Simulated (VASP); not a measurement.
# NaY (P4/mmm) in VASP: further runs

The runs below take NaY through relaxation of cell and atoms, with PBEsol.

All numbers are computed with VASP 6.6.1; they aren't measurements. Logs are shortened: lines on timing, memory, paths and dates and some standing lists are left out, and cuts for length are marked.

### Step 1. The cell of the first run

It takes space group P4/mmm (No. 123, tetragonal). The conventional cell has a = 3.282 Å, b = 3.282 Å, c = 5.843 Å, α = 90.00°, β = 90.00°, γ = 90.00°. Na (site symmetry 4/mmm) has 4 Na at 3.28 Å and 8 Y at 3.73 Å within 4.3 Å. Y (site symmetry 4/mmm) has 4 Y at 3.28 Å and 8 Na at 3.73 Å within 4.3 Å.

### Step 2. Relaxation of cell and atoms, PBEsol

The input, INCAR:

```
SYSTEM = NaY
PREC = Accurate ; ENCUT = 600
EDIFF = 1E-6 ; ISMEAR = 1
SIGMA = 0.1 ; LREAL = .False.
LASPH = .True. ; NELM = 80
ALGO = Normal ; ISIF = 3
LWAVE = .False. ; LCHARG = .False.
GGA = PS ; IBRION = 2
NSW = 60 ; EDIFFG = -0.02
```

The input, KPOINTS:

```
regular mesh
0
Gamma
  4 5 5
  0 0 0
```

The input, POSCAR:

```
NaY
1.0
    5.8427455672      0.0000000000      0.0000000000
    0.0000000000      4.6419440560      0.0000000000
    0.0000000000      0.0000000000      4.6419440560
Na Y
2 2
Direct
    0.0000000000      0.0000000000      0.0000000000
    0.0000000000      0.5000000000      0.5000000000
    0.5000000000      0.0000000000      0.5000000000
    0.5000000000      0.5000000000      0.0000000000
```

Potentials or basis: VASP PAW PBE potentials, release 64 (Na_pv, Y_sv).

On the command line:

```sh
$ cat potpaw_PBE.64/Na_pv/POTCAR potpaw_PBE.64/Y_sv/POTCAR > POTCAR
$ mpirun -np 1 vasp_std > vasp.out
```

OUTCAR:

```text
SYSTEM = NaY
   PREC = Accurate
   ENCUT = 600
   EDIFF = 1E-6
   ISMEAR = 1
   LREAL = .False.
   LASPH = .True.
   NELM = 80
   ISIF = 3
   GGA = PS
   IBRION = 2
   NSW = 60
   EDIFFG = -0.02

 ion  position               nearest neighbor table
   1  0.000  0.000  0.000-
   2  0.000  0.500  0.500-
   3  0.500  0.000  0.500-   4 3.28   4 3.28   4 3.28   4 3.28
   4  0.500  0.500  0.000-   3 3.28   3 3.28   3 3.28   3 3.28

  LATTYP: Found a simple tetragonal cell.
 ALAT       =     4.6419440560
 C/A-ratio  =     1.2586850459

  Lattice vectors:

 A1 = (   0.0000000000,   4.6419440560,   0.0000000000)
 A2 = (   0.0000000000,   0.0000000000,   4.6419440560)
 A3 = (   5.8427455672,   0.0000000000,   0.0000000000)

Analysis of symmetry for initial positions (statically):
=====================================================================
 Subroutine PRICEL returns following result:

  LATTYP: Found a simple tetragonal cell.
 ALAT       =     3.2823501199
 C/A-ratio  =     1.7800494627

  Lattice vectors:

 A1 = (   0.0000000000,   2.3209720280,  -2.3209720280)
 A2 = (   0.0000000000,   2.3209720280,   2.3209720280)
 A3 = (   5.8427455672,   0.0000000000,   0.0000000000)

   2 primitive cells build up your supercell.

 Routine SETGRP: Setting up the symmetry group for a
 simple tetragonal supercell.

 Subroutine GETGRP returns: Found 16 space group operations
 (whereof 16 operations were pure point group operations)
 out of a pool of 16 trial point group operations.

The static configuration has the point symmetry D_4h.

Analysis of symmetry for dynamics (positions and initial velocities):
=====================================================================
 Subroutine PRICEL returns following result:

  LATTYP: Found a simple tetragonal cell.
 ALAT       =     3.2823501199
 C/A-ratio  =     1.7800494627

  Lattice vectors:

 A1 = (   0.0000000000,   2.3209720280,  -2.3209720280)
 A2 = (   0.0000000000,   2.3209720280,   2.3209720280)
 A3 = (   5.8427455672,   0.0000000000,   0.0000000000)

   2 primitive cells build up your supercell.

 Routine SETGRP: Setting up the symmetry group for a
 simple tetragonal supercell.

 Subroutine GETGRP returns: Found 16 space group operations
 (whereof 16 operations were pure point group operations)
 out of a pool of 16 trial point group operations.

The dynamic configuration has the point symmetry D_4h.

 Subroutine INISYM returns: Found 16 space group operations
 (whereof 16 operations are pure point group operations),
 and found     2 'primitive' translations

----------------------------------------------------------------------------------------

                                     Primitive cell

  volume of cell :      62.9487

  direct lattice vectors                    reciprocal lattice vectors
     0.000000000  2.320972028 -2.320972028     0.000000000  0.215426982 -0.215426982
     0.000000000  2.320972028  2.320972028     0.000000000  0.215426982  0.215426982
     5.842745567  0.000000000  0.000000000     0.171152413  0.000000000  0.000000000

  length of vectors
     3.282350120  3.282350120  5.842745567     0.304659760  0.304659760  0.171152413

  position of ions in fractional coordinates (direct lattice)
     0.000000000  0.000000000  0.000000000
     0.500000000  0.500000000  0.500000000

  ion indices of the primitive-cell ions
   primitive index   ion index
                 1           1
                 2           3

----------------------------------------------------------------------------------------

 KPOINTS: regular mesh

Automatic generation of k-mesh.
 Grid dimensions read from file:
 generate k-points for:    4    5    5

 Generating k-lattice:

  Cartesian coordinates                     Fractional coordinates (reciprocal lattice)
     0.042788103  0.000000000  0.000000000     0.250000000  0.000000000  0.000000000
     0.000000000  0.043085396  0.000000000     0.000000000  0.200000000  0.000000000
     0.000000000  0.000000000  0.043085396     0.000000000  0.000000000  0.200000000

  Length of vectors
     0.042788103  0.043085396  0.043085396

  Shift w.r.t. Gamma in fractional coordinates (k-lattice)
     0.000000000  0.000000000  0.000000000

 Subroutine IBZKPT returns following result:
 ===========================================

 Found     18 irreducible k-points:

 Following reciprocal coordinates:
            Coordinates               Weight
  0.000000  0.000000  0.000000      1.000000
  0.250000  0.000000  0.000000      2.000000
  0.500000  0.000000  0.000000      1.000000
  0.000000  0.200000  0.000000      4.000000
  0.250000  0.200000  0.000000      8.000000
  0.500000  0.200000  0.000000      4.000000
[... 10 lines left out ...]
  0.250000  0.400000  0.400000      8.000000
  0.500000  0.400000  0.400000      4.000000
   k-points           NKPTS =     18   k-points in BZ     NKDIM =     18   number of bands    NBANDS=     22
   number of dos      NEDOS =    301   number of ions     NIONS =      4
   total plane-waves  NPLWV =  76800
   dimension x,y,z NGX =    48 NGY =   40 NGZ =   40
   dimension x,y,z NGXF=    96 NGYF=   80 NGZF=   80
   ions per type =               2   2
   NGX,Y,Z   is equivalent  to a cutoff of  13.66, 14.33, 14.33 a.u.
   NGXF,Y,Z  is equivalent  to a cutoff of  27.32, 28.65, 28.65 a.u.
 SYSTEM =  NaY
   PREC   = accura    normal or accurate (medium, high low for compatibility)
   ISTART =      0    job   : 0-new  1-cont  2-samecut
   ICHARG =      2    charge: 1-file 2-atom 10-const
   ISPIN  =      1    spin polarized calculation?
   LNONCOLLINEAR =      F non collinear calculations
   LSORBIT =      F    spin-orbit coupling
   LASPH  =      T    aspherical Exc in radial PAW
   ENCUT  =  600.0 eV  44.10 Ry    6.64 a.u.  11.67  9.27  9.27*2*pi/ulx,y,z
   NELM   =     80;   NELMIN=  2; NELMDL= -5     # of ELM steps
   EDIFF  = 0.1E-05   stopping-criterion for ELM
   LREAL  =      F    real-space projection
   EDIFFG = -.2E-01   stopping-criterion for IOM
   NSW    =     60    number of steps for IOM
   IBRION =      2    ionic relax: 0-MD 1-quasi-New 2-CG
   NFREE  =      1    steps in history (QN), initial steepest desc. (CG)
   ISIF   =      3    stress and relaxation
   ISYM   =      2    0-nonsym 1-usesym 2-fastsym
   POTIM  = 0.5000    time-step for ionic-motion
   TEBEG  =    0.0;   TEEND  =   0.0 temperature during run
   PSTRESS=    0.0 pullay stress
   NELECT =      36.0000    total number of electrons
   NUPDOWN=      -1.0000    fix difference up-down
   EMIN   =  10.00;   EMAX   =-10.00  energy-range for DOS
   EFERMI =   0.00;   METHOD = LEGACY
   ISMEAR =     1;   SIGMA  =   0.10  broadening in eV -4-tet -1-fermi 0-gaus
   EFERMI_NEDOS =   21; number of points for ismear=-14 and -15
   IALGO  =     38    algorithm
   IMIX   =      4    mixing-type and parameters
     AMIX     =   0.40;   BMIX     =  1.00
     AMIX_MAG =   1.60;   BMIX_MAG =  1.00
  volume/ion in A,a.u.               =      31.47       212.40
  Fermi-wavevector in a.u.,A,eV,Ry     =   1.078541  2.038147 15.826992  1.163251
  Thomas-Fermi vector in A             =   2.214483
   LORBIT       =      0    0 simple, 1 ext, 2 COOP (PROOUT), +10 PAW based schemes
   GGA     = PS    functional components
   LHFCALC =     F    Hartree Fock is set to
   AEXX    =    0.0000 exact exchange contribution
   IVDW    =     0    specifies the selected vdW correction
   LEPSILON=     F    determine dielectric tensor
   LRPA    =     F    only Hartree local field effects (RPA)
 conjugate gradient relaxation of ions
 non-spin polarized calculation
 Methfessel and Paxton  Order N= 1 SIGMA  =   0.10
  energy-cutoff  :      600.00
  volume of cell :      125.90
 maximum number of plane-waves:      4220
 NGX is ok and might be reduce to    48
   NGX = 23   NGY = 19   NGZ = 19

--------------------------------------- Ionic step        1  -------------------------------------------

 number of electron      36.0000006 magnetization

 Free energy of the ion-electron system (eV)
  ---------------------------------------------------
  ext. energy  EPLUGINS =         0.00000000
  ---------------------------------------------------
  free energy    TOTEN  =       -14.96906722 eV

  energy without entropy =      -14.97158849  energy(sigma->0) =      -14.96990765

------------------------ aborting loop because EDIFF is reached ----------------------------------------

  FORCE on cell =-STRESS in cart. coord.  units (eV):
  Direction    XX          YY          ZZ          XY          YZ          ZX
  --------------------------------------------------------------------------------------
  -------------------------------------------------------------------------------------
  Total        0.4016252     -0.0773189     -0.0773189     -0.0000000      0.0000000     -0.0000000
  in kB        5.1111038     -0.9839648     -0.9839648     -0.0000000      0.0000000     -0.0000000
  external PRESSURE =       1.0477247 kB  Pullay stress =       0.0000000 kB
[... 61 lines left out ...]
  energy  without entropy=      -14.9734164927  energy(sigma->0) =      -14.97167233

--------------------------------------- Ionic step        3  -------------------------------------------

 number of electron      35.9999998 magnetization

 Free energy of the ion-electron system (eV)
  ---------------------------------------------------
  ext. energy  EPLUGINS =         0.00000000
  ---------------------------------------------------
  free energy    TOTEN  =       -14.97188415 eV

  energy without entropy =      -14.97436139  energy(sigma->0) =      -14.97270989

 E-fermi :   1.9157     XC(G=0):  -8.3617

 val. band max:        1.8626220178   @ k =   0.5000   0.2000   0.0000
 cond. band min:       1.9158038552   @ k =   0.0000   0.4000   0.2000
 fundamental gap:      0.0531818375
 Fermi energy:         1.9157124442

 k-point     1 :       0.0000    0.0000    0.0000
  band No.  band energies     occupation
      1     -41.1021      2.00000
      2     -40.9768      2.00000
      3     -22.2092      2.00000
      4     -22.2092      2.00000
      5     -22.1450      2.00000
      6     -22.1450      2.00000
[... 470 lines left out ...]
  FREE ENERGIE OF THE ION-ELECTRON SYSTEM (eV)
  ---------------------------------------------------
  free  energy   TOTEN  =       -14.9718841485 eV

  energy  without entropy=      -14.9743613877  energy(sigma->0) =      -14.97270989

 reached required accuracy - stopping structural energy minimisation
```

Wall time 2.1 min (1 thread of Oxide Virtual Turin-like, shared host); peak memory 0.27 GiB.

Results:

* Free energy: -14.9719 eV
* Relaxed volume: 31.69 Å³/atom
* Relaxed cell: a = 5.909 Å, b = 4.632 Å, c = 4.632 Å, α = 90.00°, β = 90.00°, γ = 90.00°
* Space group after relaxing (to 0.1 Å): P4/mmm (No. 123)
* Energy gained by relaxing: 0.7 meV/atom
* Ionic steps: 3
* Pressure after relaxing: 0.0 GPa
* Band gap on the k mesh: zero (bands 18 and 19 overlap by 0.31 eV)

Stress tensor (GPa, compression positive):
```
 0.07  0.00  0.00
 0.00 -0.02  0.00
 0.00  0.00 -0.02
```

Step by step:
```tsv
step	energy change (eV)	largest force (eV/Å)	pressure (GPa)	volume (Å³)
1	0.0000	0.0000	0.10	125.90
2	-0.0017	0.0000	0.07	126.27
3	-0.0028	0.0000	0.01	126.77
```

Final structure:
```yaml
crystal:
  lattice:
    - [5.90904, 0.00000, 0.00000]
    - [0.00000, 4.63180, 0.00000]
    - [0.00000, 0.00000, 4.63180]
  atoms:
    - { symbol: Na, position: [0.00000, 0.00000, 0.00000] }
    - { symbol: Na, position: [0.00000, 0.50000, 0.50000] }
    - { symbol: Y, position: [0.50000, 0.00000, 0.50000] }
    - { symbol: Y, position: [0.50000, 0.50000, 0.00000] }
```

Caveat: the PAW data sets were made with another functional, which shifts forces and pressure a little.

(Part 1 of 2 ends here.)

The gap in the log of VASP goes by the Fermi energy; the results here count the filled bands.